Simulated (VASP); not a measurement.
# Cu5C2 in VASP: single point with r2SCAN+rVV10

Aim: the single point of Cu5C2 with r2SCAN+rVV10.

Everything below comes from runs of VASP 6.6.1. Logs are shortened: lines on timing, memory, paths and dates and some standing lists are left out, and cuts for length are marked.

## 1. Starting point

The cell holds a slab with vacuum, 7 atoms: a = 2.556 Å, b = 2.556 Å, c = 24.248 Å, α = 90.00°, β = 90.00°, γ = 120.00°.

The cell was built by a generator and needn't be a form met in nature.

## 2. Single point, r2SCAN+rVV10

File INCAR:

```
PREC = Accurate
ENCUT = 520
EDIFF = 1E-6
ISMEAR = -1
SIGMA = 0.05
LREAL = F
LASPH = T
NELM = 100
ALGO = Normal
ISIF = 2
LWAVE = F
LCHARG = F
METAGGA = R2SCAN
LMIXTAU = T
LUSE_VDW = T
IVDW_NL = 2
BPARAM = 11.95
CPARAM = 0.0093
```

File KPOINTS:

```
Automatic mesh
0
Gamma
  12 12 1
```

File POSCAR:

```
Cu5C2
1.0
    2.5560000000      0.0000000000      0.0000000000
   -1.2780000000      2.2135609321      0.0000000000
    0.0000000000      0.0000000000     24.2480000000
Cu C
5 2
Direct
    0.0000000000      0.0000000000      0.2680633454
    0.3333333333      0.6666666667      0.3541322996
    0.6666666667      0.3333333333      0.4402012537
    0.0000000000      0.0000000000      0.5262702079
    0.3333333333      0.6666666667      0.6123391620
    0.3333333333      0.6666666667      0.7319366546
    0.6666666667      0.3333333333      0.7319366546
```

Potentials or basis: VASP PAW PBE potentials, release 64 (Cu, C).

On the command line:

```console
cat potpaw_PBE.64/Cu/POTCAR potpaw_PBE.64/C/POTCAR > POTCAR
mpirun -np 1 vasp_std > vasp.out
```

OUTCAR:

```text
PREC = Accurate
   ENCUT = 520
   EDIFF = 1E-6
   ISMEAR = -1
   LREAL = F
   LASPH = T
   NELM = 100
   ISIF = 2
   METAGGA = R2SCAN
   IVDW_NL = 2
   BPARAM = 11.95

 ion  position               nearest neighbor table
   1  0.000  0.000  0.268-   2 2.56   2 2.56   2 2.56
   2  0.333  0.667  0.354-   3 2.56   3 2.56   3 2.56   1 2.56   1 2.56   1 2.56
   3  0.667  0.333  0.440-   2 2.56   2 2.56   2 2.56   4 2.56   4 2.56   4 2.56
   4  0.000  0.000  0.526-   5 2.56   5 2.56   5 2.56   3 2.56   3 2.56   3 2.56
   5  0.333  0.667  0.612-   4 2.56   4 2.56   4 2.56
   6  0.333  0.667  0.732-   7 1.48   7 1.48   7 1.48
   7  0.667  0.333  0.732-   6 1.48   6 1.48   6 1.48

  LATTYP: Found a hexagonal cell.
 ALAT       =     2.5560000000
 C/A-ratio  =     9.4866979656

  Lattice vectors:

 A1 = (   2.5560000000,   0.0000000000,   0.0000000000)
 A2 = (  -1.2780000000,   2.2135609321,   0.0000000000)
 A3 = (   0.0000000000,   0.0000000000,  24.2480000000)

Analysis of symmetry for initial positions (statically):
=====================================================================
 Subroutine PRICEL returns:
 Original cell was already a primitive cell.

 Routine SETGRP: Setting up the symmetry group for a
 hexagonal supercell.

 Subroutine GETGRP returns: Found  6 space group operations
 (whereof  6 operations were pure point group operations)
 out of a pool of 24 trial point group operations.

The static configuration has the point symmetry C_3v.

Analysis of symmetry for dynamics (positions and initial velocities):
=====================================================================
 Subroutine PRICEL returns:
 Original cell was already a primitive cell.

 Routine SETGRP: Setting up the symmetry group for a
 hexagonal supercell.

 Subroutine GETGRP returns: Found  6 space group operations
 (whereof  6 operations were pure point group operations)
 out of a pool of 24 trial point group operations.

The dynamic configuration has the point symmetry C_3v.

 Subroutine INISYM returns: Found  6 space group operations
 (whereof  6 operations are pure point group operations),
 and found     1 'primitive' translations

[... 99 lines left out ...]
   LREAL  =      F    real-space projection
   EDIFFG = 0.1E-04   stopping-criterion for IOM
   NSW    =      0    number of steps for IOM
   IBRION =     -1    ionic relax: 0-MD 1-quasi-New 2-CG
   NFREE  =      0    steps in history (QN), initial steepest desc. (CG)
   ISIF   =      2    stress and relaxation
   ISYM   =      2    0-nonsym 1-usesym 2-fastsym
   POTIM  = 0.5000    time-step for ionic-motion
   TEBEG  =    0.0;   TEEND  =   0.0 temperature during run
   PSTRESS=    0.0 pullay stress
   NELECT =      63.0000    total number of electrons
   NUPDOWN=      -1.0000    fix difference up-down
   EMIN   =  10.00;   EMAX   =-10.00  energy-range for DOS
   EFERMI =   0.00;   METHOD = LEGACY
   ISMEAR =    -1;   SIGMA  =   0.05  broadening in eV -4-tet -1-fermi 0-gaus
   EFERMI_NEDOS =   21; number of points for ismear=-14 and -15
   IALGO  =     38    algorithm
   IMIX   =      4    mixing-type and parameters
     AMIX     =   0.40;   BMIX     =  1.00
     AMIX_MAG =   1.60;   BMIX_MAG =  1.00
  volume/ion in A,a.u.               =      19.60       132.26
  Fermi-wavevector in a.u.,A,eV,Ry     =   1.263026  2.386773 21.704483  1.595234
  Thomas-Fermi vector in A             =   2.396404
   LORBIT       =      0    0 simple, 1 ext, 2 COOP (PROOUT), +10 PAW based schemes
   METAGGA = R2SCAN    functional components
   LHFCALC =     F    Hartree Fock is set to
   AEXX    =    0.0000 exact exchange contribution
   IVDW_NL    =     2    kernel type
   BPARAM     =11.9500
   IVDW    =     0    specifies the selected vdW correction
   LEPSILON=     F    determine dielectric tensor
   LRPA    =     F    only Hartree local field effects (RPA)
 non-spin polarized calculation
  energy-cutoff  :      520.00
  volume of cell :      137.19
 maximum number of plane-waves:      3713
 NGX is ok and might be reduce to    20
   NGX =  9   NGY =  9   NGZ = 91

 number of electron      63.0000005 magnetization

 Free energy of the ion-electron system (eV)
  ---------------------------------------------------
  ext. energy  EPLUGINS =         0.00000000
  ---------------------------------------------------
  free energy    TOTEN  =       -70.86156587 eV

  energy without entropy =      -70.84784596  energy(sigma->0) =      -70.85470591

 E-fermi :   1.8643     XC(G=0):  -8.1534

 val. band max:        1.8343874855   @ k =   0.1667   0.1667   0.0000
 cond. band min:       1.8832496657   @ k =   0.0000   0.0000   0.0000
 fundamental gap:      0.0488621802
 Fermi energy:         1.8643454175

 k-point     1 :       0.0000    0.0000    0.0000
  band No.  band energies     occupation
      1     -18.7564      2.00000
      2      -7.5369      2.00000
      3      -6.8731      2.00000
      4      -6.3417      2.00000
      5      -5.1443      2.00000
      6      -3.9036      2.00000
[... 749 lines left out ...]
     36       6.4545      0.00000
     37       7.4571      0.00000

------------------------ aborting loop because EDIFF is reached ----------------------------------------

  FORCE on cell =-STRESS in cart. coord.  units (eV):
  Direction    XX          YY          ZZ          XY          YZ          ZX
  --------------------------------------------------------------------------------------
  -------------------------------------------------------------------------------------
  Total       -3.6936372     -3.6936372      1.5692941      0.0000000      0.0000000      0.0000000
  in kB      -43.1356712    -43.1356712     18.3268017      0.0000000      0.0000000      0.0000000
  external PRESSURE =     -22.6481802 kB  Pullay stress =       0.0000000 kB

 VOLUME and BASIS-vectors are now :
 -----------------------------------------------------------------------------
  energy-cutoff  :      520.00
  volume of cell :      137.19
      direct lattice vectors                 reciprocal lattice vectors
     2.556000000  0.000000000  0.000000000     0.391236307  0.225880387  0.000000000
    -1.278000000  2.213560932  0.000000000     0.000000000  0.451760774  0.000000000
     0.000000000  0.000000000 24.248000000     0.000000000  0.000000000  0.041240515

 POSITION                                       TOTAL-FORCE (eV/Angst)
 -----------------------------------------------------------------------------------
      0.00000      0.00000      6.50000        -0.000000      0.000000      0.168418
     -0.00000      1.47571      8.58700         0.000000      0.000000      0.008913
      1.27800      0.73785     10.67400         0.000000      0.000000      0.035737
      0.00000      0.00000     12.76100        -0.000000      0.000000      0.035525
     -0.00000      1.47571     14.84800        -0.000000     -0.000000     -0.394525
     -0.00000      1.47571     17.74800        -0.000000      0.000000      0.034076
      1.27800      0.73785     17.74800        -0.000000      0.000000      0.111857
 -----------------------------------------------------------------------------------
    total drift:                                0.000004     -0.000002     -0.084674

  FREE ENERGIE OF THE ION-ELECTRON SYSTEM (eV)
  ---------------------------------------------------
  free  energy   TOTEN  =       -70.8615658712 eV

  energy  without entropy=      -70.8478459581  energy(sigma->0) =      -70.85470591
```

stdout:

```text
POSCAR found type information on POSCAR CuC
 POSCAR found :  2 types and       7 ions
 scaLAPACK will be used
 -----------------------------------------------------------------------------
|                                                                             |
|                                                                             |
[... 26 lines left out ...]
Total rVV10 correction in eV:      1.8438135    67.7195903
Total rVV10 correction in eV:      1.7559424    67.7208746
Total rVV10 correction in eV:      1.7669224    67.7236258
Total rVV10 correction in eV:      1.7696483    67.7253634
Total rVV10 correction in eV:      1.7746342    67.7207284
Total rVV10 correction in eV:      1.7804338    67.7203162
[... 37 lines left out ...]
Total rVV10 correction in eV:      1.7960614    67.7195848
Total rVV10 correction in eV:      1.7935073    67.7195864
```

It took 26 min on 1 thread of Intel Xeon Platinum 8559C (Emerald Rapids), shared host; peak memory 0.57 GiB.

What came out:

| Property | Result |
| --- | --- |
| Free energy | -70.8616 eV |
| Largest force | 0.395 eV/Å |
| Band gap on the k mesh | none (metal or under the smearing width) |

Forces in eV/Å, atoms in the order of the input:
```
Cu   0.000  0.000  0.168
Cu   0.000  0.000  0.009
Cu   0.000  0.000  0.036
Cu   0.000  0.000  0.036
Cu   0.000  0.000 -0.395
C    0.000  0.000  0.034
C    0.000  0.000  0.112
```

Caveat: the PAW data sets were made with another functional, which shifts forces and pressure a little.
